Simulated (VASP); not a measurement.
These are r2SCAN meta-GGA, VASP's PBE PAW potentials (set 64) (plane waves; VASP 6.6.1) values and carry that method's errors.

VASP ran on this input.

POSCAR:
```
BiB
1
    4.1702340000     0.0000000000     0.0000000000
   -2.0851170000     3.6115290000     0.0000000000
    0.0000000000     0.0000000000    16.0000000000
B Bi
1 1
Direct
  0.6666670000   0.3333330000   0.5000000000
  0.3333330000   0.6666670000   0.5000000000
```

**INCAR**
```
# general
SYSTEM  = BiB
PREC    = Accurate
ENCUT   = 520
LREAL   = .FALSE.
LASPH   = .TRUE.

# electronic loop
EDIFF   = 1E-6
NELM    = 100
ALGO    = Normal
LMAXMIX = 4
LMIXTAU = .TRUE.

# smearing
ISMEAR  = 1
SIGMA   = 0.1

# functional
METAGGA = R2SCAN

# ions
IBRION  = 2
NSW     = 60
ISIF    = 4
EDIFFG  = -0.01

# output
LWAVE   = .FALSE.
LCHARG  = .FALSE.
```

### KPOINTS
```
kpoints
0
Gamma
 9 9 1
```

POTCAR, in this order: B Bi_d (PBE.64 set). Program: vasp_std.

What VASP printed:

File OSZICAR:
```
...
DAV:  37    -0.628959958808E+02    0.19613E-03   -0.11049E-05   317   0.314E-02    0.125E-02
DAV:  38    -0.628957849742E+02    0.21091E-03   -0.14629E-05   322   0.340E-02    0.880E-03
DAV:  39    -0.628958225989E+02   -0.37625E-04   -0.29484E-05   322   0.566E-02    0.396E-03
DAV:  40    -0.628963931390E+02   -0.57054E-03   -0.16069E-04   312   0.914E-02    0.626E-03
DAV:  41    -0.628964106923E+02   -0.17553E-04   -0.31362E-06   385   0.148E-02    0.678E-03
DAV:  42    -0.628964109440E+02   -0.25169E-06   -0.41328E-07   291   0.496E-03
   1 F= -.62896411E+02 E0= -.62896141E+02  d E =-.628964E+02
       N       E                     dE             d eps       ncg     rms          rms(c)
DAV:   1    -0.648026797326E+02   -0.19063E+01   -0.49687E+01   332   0.708E+01    0.509E+00
DAV:   2    -0.637389350774E+02    0.10637E+01   -0.28618E+00   322   0.137E+01    0.293E+00
DAV:   3    -0.632617256395E+02    0.47721E+00   -0.72266E-01   362   0.588E+00    0.108E+00
DAV:   4    -0.631621230740E+02    0.99603E-01   -0.26094E-01   397   0.459E+00    0.277E-01
DAV:   5    -0.631686045643E+02   -0.64815E-02   -0.62424E-02   372   0.204E+00    0.196E-01
DAV:   6    -0.631444843067E+02    0.24120E-01   -0.21185E-02   372   0.139E+00    0.124E-01
DAV:   7    -0.631638169573E+02   -0.19333E-01   -0.32491E-02   377   0.127E+00    0.675E-02
DAV:   8    -0.631740274994E+02   -0.10211E-01   -0.25243E-02   332   0.101E+00    0.547E-02
DAV:   9    -0.631718626477E+02    0.21649E-02   -0.23730E-02   317   0.114E+00    0.498E-02
DAV:  10    -0.631738949951E+02   -0.20323E-02   -0.15074E-02   362   0.962E-01    0.339E-02
DAV:  11    -0.631722602169E+02    0.16348E-02   -0.44493E-03   362   0.604E-01    0.187E-02
DAV:  12    -0.631712395680E+02    0.10206E-02   -0.18866E-03   367   0.451E-01    0.210E-02
DAV:  13    -0.631709054595E+02    0.33411E-03   -0.14020E-03   342   0.367E-01    0.881E-03
DAV:  14    -0.631724371023E+02   -0.15316E-02   -0.86342E-04   312   0.260E-01    0.385E-03
DAV:  15    -0.631725145705E+02   -0.77468E-04   -0.56434E-04   372   0.275E-01    0.120E-02
DAV:  16    -0.631719105908E+02    0.60398E-03   -0.75852E-04   322   0.254E-01    0.696E-03
DAV:  17    -0.631724767771E+02   -0.56619E-03   -0.28179E-04   347   0.180E-01    0.434E-03
DAV:  18    -0.631726520818E+02   -0.17530E-03   -0.10567E-04   352   0.968E-02    0.236E-03
DAV:  19    -0.631727190265E+02   -0.66945E-04   -0.77649E-05   352   0.807E-02    0.758E-04
DAV:  20    -0.631727596041E+02   -0.40578E-04   -0.20809E-05   322   0.473E-02    0.732E-04
DAV:  21    -0.631727648132E+02   -0.52091E-05   -0.37660E-06   387   0.244E-02    0.440E-04
DAV:  22    -0.631727661166E+02   -0.13035E-05   -0.17642E-06   280   0.152E-02    0.243E-04
DAV:  23    -0.631727672500E+02   -0.11333E-05   -0.77318E-07   236   0.998E-03    0.237E-04
DAV:  24    -0.631727679503E+02   -0.70030E-06   -0.21456E-07   226   0.509E-03
   2 F= -.63172768E+02 E0= -.63172536E+02  d E =-.276357E+00
       N       E                     dE             d eps       ncg     rms          rms(c)
DAV:   1    -0.653623048672E+02   -0.21895E+01   -0.60928E+01   357   0.779E+01    0.566E+00
DAV:   2    -0.640419216584E+02    0.13204E+01   -0.34386E+00   342   0.159E+01    0.323E+00
DAV:   3    -0.633813341175E+02    0.66059E+00   -0.10425E+00   392   0.684E+00    0.119E+00
DAV:   4    -0.632968994361E+02    0.84435E-01   -0.32396E-01   392   0.540E+00    0.330E-01
DAV:   5    -0.632978962444E+02   -0.99681E-03   -0.11190E-01   347   0.274E+00    0.204E-01
DAV:   6    -0.632582489270E+02    0.39647E-01   -0.37493E-02   357   0.188E+00    0.109E-01
DAV:   7    -0.632794384421E+02   -0.21190E-01   -0.27343E-02   377   0.120E+00    0.736E-02
DAV:   8    -0.632905836868E+02   -0.11145E-01   -0.29945E-02   352   0.120E+00    0.579E-02
DAV:   9    -0.632911965335E+02   -0.61285E-03   -0.24566E-02   337   0.125E+00    0.386E-02
DAV:  10    -0.632886746940E+02    0.25218E-02   -0.15527E-02   342   0.102E+00    0.334E-02
DAV:  11    -0.632873334169E+02    0.13413E-02   -0.54735E-03   347   0.669E-01    0.171E-02
DAV:  12    -0.632876763175E+02   -0.34290E-03   -0.38111E-03   342   0.630E-01    0.251E-02
DAV:  13    -0.632877909345E+02   -0.11462E-03   -0.24753E-03   372   0.500E-01    0.838E-03
DAV:  14    -0.632890265744E+02   -0.12356E-02   -0.97693E-04   312   0.296E-01    0.437E-03
DAV:  15    -0.632886996878E+02    0.32689E-03   -0.27842E-04   357   0.168E-01    0.465E-03
DAV:  16    -0.632888987577E+02   -0.19907E-03   -0.30080E-04   362   0.216E-01    0.602E-03
DAV:  17    -0.632892828233E+02   -0.38407E-03   -0.21468E-04   342   0.129E-01    0.188E-03
DAV:  18    -0.632892599041E+02    0.22919E-04   -0.11763E-04   352   0.967E-02    0.203E-03
DAV:  19    -0.632893468946E+02   -0.86990E-04   -0.21432E-05   387   0.550E-02    0.288E-03
DAV:  20    -0.632892847459E+02    0.62149E-04   -0.12421E-05   352   0.400E-02    0.297E-03
DAV:  21    -0.632893624448E+02   -0.77699E-04   -0.16953E-05   382   0.357E-02    0.152E-03
DAV:  22    -0.632893995846E+02   -0.37140E-04   -0.25684E-05   347   0.503E-02    0.423E-04
DAV:  23    -0.632893972329E+02    0.23517E-05   -0.23225E-06   285   0.162E-02    0.286E-04
DAV:  24    -0.632893989315E+02   -0.16986E-05   -0.36906E-06   347   0.229E-02    0.305E-04
DAV:  25    -0.632894019383E+02   -0.30068E-05   -0.10069E-06   264   0.128E-02    0.185E-04
DAV:  26    -0.632894018808E+02    0.57581E-07   -0.13734E-07   241   0.417E-03
   3 F= -.63289402E+02 E0= -.63289466E+02  d E =-.392991E+00
       N       E                     dE             d eps       ncg     rms          rms(c)
DAV:   1    -0.632932875364E+02   -0.38856E-02   -0.11426E-01   407   0.328E+00    0.244E-01
DAV:   2    -0.632899609603E+02    0.33266E-02   -0.65293E-03   377   0.766E-01    0.141E-01
DAV:   3    -0.632883702798E+02    0.15907E-02   -0.37909E-03   312   0.508E-01    0.466E-02
DAV:   4    -0.632877565894E+02    0.61369E-03   -0.37764E-03   317   0.455E-01    0.141E-02
DAV:   5    -0.632890367639E+02   -0.12802E-02   -0.37975E-04   372   0.147E-01    0.945E-03
DAV:   6    -0.632892271582E+02   -0.19039E-03   -0.18874E-04   327   0.114E-01    0.523E-03
DAV:   7    -0.632892725443E+02   -0.45386E-04   -0.12819E-04   317   0.884E-02    0.524E-03
DAV:   8    -0.632892310760E+02    0.41468E-04   -0.16781E-04   332   0.104E-01    0.335E-03
DAV:   9    -0.632894419662E+02   -0.21089E-03   -0.10917E-04   312   0.117E-01    0.196E-03
DAV:  10    -0.632895119823E+02   -0.70016E-04   -0.34245E-05   382   0.487E-02    0.159E-03
DAV:  11    -0.632895229682E+02   -0.10986E-04   -0.99443E-06   392   0.303E-02    0.957E-04
DAV:  12    -0.632895367685E+02   -0.13800E-04   -0.29298E-06   316   0.219E-02    0.327E-04
DAV:  13    -0.632895366663E+02    0.10227E-06   -0.26666E-06   308   0.160E-02
   4 F= -.63289537E+02 E0= -.63289612E+02  d E =-.393126E+00
       N       E                     dE             d eps       ncg     rms          rms(c)
DAV:   1    -0.632897003955E+02   -0.16363E-03   -0.44947E-03   327   0.652E-01    0.485E-02
DAV:   2    -0.632895671438E+02    0.13325E-03   -0.26109E-04   429   0.178E-01    0.282E-02
DAV:   3    -0.632894636660E+02    0.10348E-03   -0.13150E-04   368   0.117E-01    0.911E-03
DAV:   4    -0.632894240515E+02    0.39615E-04   -0.20132E-04   312   0.116E-01    0.261E-03
DAV:   5    -0.632895415725E+02   -0.11752E-03   -0.52160E-05   312   0.611E-02    0.161E-03
DAV:   6    -0.632895395783E+02    0.19943E-05   -0.42074E-06   362   0.214E-02    0.888E-04
DAV:   7    -0.632895259295E+02    0.13649E-04   -0.15856E-05   322   0.373E-02    0.100E-03
DAV:   8    -0.632895419499E+02   -0.16020E-04   -0.11206E-05   322   0.321E-02    0.473E-04
DAV:   9    -0.632895496450E+02   -0.76951E-05   -0.27876E-06   288   0.169E-02    0.372E-04
DAV:  10    -0.632895606303E+02   -0.10985E-04   -0.12395E-06   242   0.112E-02    0.915E-04
DAV:  11    -0.632895618949E+02   -0.12646E-05   -0.25788E-07   281   0.511E-03    0.643E-04
DAV:  12    -0.632895627125E+02   -0.81754E-06   -0.42054E-07   226   0.646E-03
   5 F= -.63289563E+02 E0= -.63289628E+02  d E =-.260462E-04
```

OUTCAR:
```
------------------------ aborting loop because EDIFF is reached ----------------------------------------
  FORCE on cell =-STRESS in cart. coord.  units (eV):
  Direction    XX          YY          ZZ          XY          YZ          ZX
  --------------------------------------------------------------------------------------
  Total       -0.0139120     -0.0139120     -0.0190553      0.0000000      0.0000000      0.0000000
  in kB       -0.0924975     -0.0924975     -0.1266940      0.0000000      0.0000000      0.0000000
  external PRESSURE =      -0.1038963 kB  Pullay stress =       0.0000000 kB
  volume of cell :      240.97
      direct lattice vectors                 reciprocal lattice vectors
     3.858946908  0.000000000  0.000000000     0.259138056  0.149613418 -0.000000000
    -1.929473454  3.341946234  0.000000000     0.000000000  0.299226837 -0.000000000
    -0.000000000  0.000000000 18.685436680     0.000000000 -0.000000000  0.053517615
 POSITION                                       TOTAL-FORCE (eV/Angst)
 -----------------------------------------------------------------------------------
      1.92948      1.11398      9.34272        -0.000000      0.000000      0.000000
     -0.00000      2.22797      9.34272         0.000000     -0.000000      0.000000
 -----------------------------------------------------------------------------------
    total drift:                                0.001696     -0.000980      0.000000
  FREE ENERGIE OF THE ION-ELECTRON SYSTEM (eV)
  ---------------------------------------------------
  free  energy   TOTEN  =       -63.2895627125 eV

  energy  without entropy=      -63.2897600470  energy(sigma->0) =      -63.28962849

 reached required accuracy - stopping structural energy minimisation
```
(Selected blocks of OUTCAR.)

CONTCAR:
```
BiB
   1.00000000000000
     3.8589469080101821    0.0000000000000000    0.0000000000000000
    -1.9294734540050911    3.3419462343167976    0.0000000000000000
    -0.0000000000000000    0.0000000000000000   18.6854366803756591
  B               Bi
     1     1
Direct
     0.6666669999999968    0.3333330000000032    0.5000000000000000
     0.3333330000000032    0.6666669999999968    0.5000000000000000
```

The cell holds a wide vacuum, so values per volume refer to the whole cell.

The cell is a hypothetical flat BiB sheet with vacuum. Symmetry keeps the sheet flat and the forces at zero, so this run doesn't test whether it would buckle. ISIF = 4 holds the cell's volume, so c grows only because the sheet shrinks in its plane: the final c is a vacuum spacing, not a property of the material.
